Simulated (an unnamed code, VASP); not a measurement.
# GaSbN2 (alpha-NaFeO2 type (invented)): VASP beside the unnamed code, part 2 of 2

Wanted: the spread between two codes on one cell, functional and k mesh. The cell is generated by rule, not measured, and may not be a known phase. The cell is taken from a series of runs on this material, whose earlier steps may have relaxed, scaled, displaced or heated it; both programs get it as it stands.

VASP 6.6.1 and the unnamed code.

So far: The starting structure; the unnamed code: relaxation of cell and atoms, PBEsol; VASP: relaxation of cell and atoms, PBEsol.

**3. VASP: relaxation of cell and atoms, PBEsol (continued)**

Level of this step: PBEsol; plane waves and PAW (Ga_d, Sb, N); invented cell (VASP).

Numbers of over 12 decimals in the logs are rounded to 6 here.

From OUTCAR (step 3):

```text
ion  position               nearest neighbor table
   1  0.000  0.000  0.000-   4 2.18   4 2.18   3 2.18   3 2.18   4 2.18   3 2.18   2 3.28   2 3.28
                             2 3.28   2 3.28   2 3.28   2 3.28
   2  0.500  0.500  0.500-   3 2.44   3 2.44   4 2.44   4 2.44   3 2.44   4 2.44   1 3.28   1 3.28
                             1 3.28   1 3.28   1 3.28   1 3.28
   3  0.264  0.264  0.264-   1 2.18   1 2.18   1 2.18   2 2.44   2 2.44   2 2.44
   4  0.736  0.736  0.736-   1 2.18   1 2.18   1 2.18   2 2.44   2 2.44   2 2.44

  LATTYP: Found a trigonal (rhomboedric) cell.
 ALAT       =     5.7122855499
 COS(alpha) =     0.8393757442

 Subroutine GETGRP returns: Found 12 space group operations
 (whereof 12 operations were pure point group operations)

The static configuration has the point symmetry D_3d.

 Found    344 irreducible k-points:

   k-points           NKPTS =    344   k-points in BZ     NKDIM =    344   number of bands    NBANDS=     20

   dimension x,y,z NGX =    48 NGY =   48 NGZ =   48
   dimension x,y,z NGXF=    96 NGYF=   96 NGZF=   96

   ENCUT  =  600.0 eV  44.10 Ry    6.64 a.u.  11.41 11.41 11.41*2*pi/ulx,y,z

   NELECT =      28.0000    total number of electrons

 k-points in reciprocal lattice and weights: Automatic mesh
   0.00000000  0.00000000  0.00000000       0.000
   0.06666667  0.00000000  0.00000000       0.002
   0.13333333  0.00000000  0.00000000       0.002
   0.20000000  0.00000000  0.00000000       0.002
   0.26666667  0.00000000  0.00000000       0.002
   0.33333333 -0.00000000  0.00000000       0.002
   0.40000000  0.00000000  0.00000000       0.002
   0.46666667  0.00000000  0.00000000       0.002
   0.06666667  0.06666667  0.00000000       0.002
[...]
0.46666667  0.46666667  0.46666667       0.001
  -0.46666667  0.46666667  0.46666667       0.002

 average (electrostatic) potential at core
       1 -60.8285       2 -84.0615       3 -59.5314       4 -59.5314

 E-fermi :   9.6356

 k-point     1 :       0.0000    0.0000    0.0000
  band No.  band energies     occupation
    ...
     10       6.5911      2.00000
     11       7.2722      2.00000
     12       7.2722      2.00000
     13       7.5170      2.00000
     14       7.5170      2.00000
     15      10.6378      0.00000
     16      13.6473      0.00000
     17      13.6473      0.00000
     18      13.7792      0.00000
     19      18.4500      0.00000
    ...

 k-point     2 :       0.0667    0.0000    0.0000
  band No.  band energies     occupation
    ...
     10       6.3931      2.00000
     11       7.1949      2.00000
     12       7.2958      2.00000
     13       7.4495      2.00000
     14       7.8632      2.00000
     15      10.9401      0.00000
     16      12.7390      0.00000
     17      13.7172      0.00000
     18      14.3924      0.00000
     19      18.1415      0.00000
    ...

 k-point     3 :       0.1333    0.0000    0.0000
  band No.  band energies     occupation
    ...
     10       5.6161      2.00000
     11       6.9790      2.00000
     12       7.0256      2.00000
     13       7.2755      2.00000
     14       8.5999      2.00000
     15      11.3458      0.00000
     16      12.0147      0.00000
     17      13.8644      0.00000
     18      14.5373      0.00000
     19      17.1324      0.00000
    ...

  Total       -0.0034438     -0.0034438      0.0008009      0.0000000     -0.0000000      0.0000000
  in kB       -0.1128190     -0.1128191      0.0262381      0.0000000     -0.0000000      0.0000000
  external PRESSURE =      -0.0664667 kB  Pullay stress =       0.0000000 kB

  energy-cutoff  :      600.00
  volume of cell :       48.91
      direct lattice vectors                 reciprocal lattice vectors
     1.616965097  0.933555029  5.399716313     0.309221270  0.178528959  0.061731649
    -1.616965097  0.933555029  5.399716313    -0.309221270  0.178528959  0.061731649
    -0.000000000 -1.867111058  5.399716313     0.000000000 -0.357057917  0.061731616

 POSITION                                       TOTAL-FORCE (eV/Angst)
 -----------------------------------------------------------------------------------
     -0.00000     -1.86711      5.39972        -0.000000      0.000000     -0.000000
     -0.00000     -0.00000      8.09957         0.000000      0.000000      0.000000
     -0.00000     -0.00000      4.27056         0.000000      0.000000     -0.004964
     -0.00000     -0.00000     11.92859        -0.000000     -0.000000      0.004964
 -----------------------------------------------------------------------------------
    total drift:                                0.000000     -0.000000      0.000000

  FREE ENERGIE OF THE ION-ELECTRON SYSTEM (eV)
  ---------------------------------------------------
  free  energy   TOTEN  =       -23.3434741398 eV

  energy  without entropy=      -23.3401208236  energy(sigma->0) =      -23.34179748

 reached required accuracy - stopping structural energy minimisation

 total charge
# of ion       s       p       d       tot
------------------------------------------
    1        0.754   0.667  10.119  11.540
    2        1.363   0.855   0.094   2.313
    3        1.277   2.304   0.000   3.582
    4        1.277   2.304   0.000   3.582
--------------------------------------------------
tot          4.672   6.132  10.213  21.016

[... 3 further parts left out ...]
```

CONTCAR:

```
GaSbN2
   1.00000000000000
     1.6169650965120548    0.9335550293388200    5.3997163127376071
    -1.6169650965120548    0.9335550293388200    5.3997163127376071
    -0.0000000000000000   -1.8671110578846053    5.3997163127993071
  Ga              Sb              N
     1     1     2
Direct
     0.0000000000000000    0.0000000000000000    1.0000000000000000
     0.5000000000000000    0.5000000000000000    0.5000000000000000
     0.2636286459260334    0.2636286459260334    0.2636286459260523
     0.7363713540739665    0.7363713540739665    0.7363713540739477
```

The run keeps the 12 symmetry operations of its start, so it cannot find a distortion of lower symmetry.

**4. Side by side**

Known differences besides the potentials themselves: the data sets hold 38 valence electrons in the unnamed code (on its default PAW (the set named soft_2) files) and 28 in VASP; the cutoff is 420 eV in the unnamed code and 600 eV in VASP; the unnamed code makes its cores anew for this functional, VASP keeps those of its PBE data sets; the unnamed code adds a Pulay correction to the stress that steers its cell, VASP none. Total energies have different zeros and are not compared.

Both answers:

```csv
quantity,unnamed code,VASP,difference
volume (Å³),48.99,48.91,+0.18 %
"edge a after relaxation, in the typed setting (Å)",5.721,5.713,+0.14 %
```

**5. Summary of results**

| Item | Value |
| --- | --- |
| difference in volume (relaxation of cell and atoms, PBEsol) | 0.18 % |

The difference in volume is 0.18 % (relaxation of cell and atoms, PBEsol), within the 1.2 % picked in this series as the mark of a large difference, as far as the stopping tolerances let one tell. The data sets hold unlike numbers of valence electrons (38 in the unnamed code and 28 in VASP), so part of the differences may come from the potentials. Such differences can come from data sets, numerical settings and the points named under the comparisons, not from the functional's error against experiment.

[Lines on the potential files, build, host, timing and source positions are cut from VASP's logs without a mark.]

[Logs are printed without paths, hosts, clocks, repeated set-up lines and the standing remarks that a program may print on its own settings, such as how far it seeks lower states.]

[Hosts, paths, dates, database ids (printed as entryN), source tags and the programs' standing remarks are cut or masked in the printed files.]

[VASP runs that did not converge can be left out without a line of their own.]
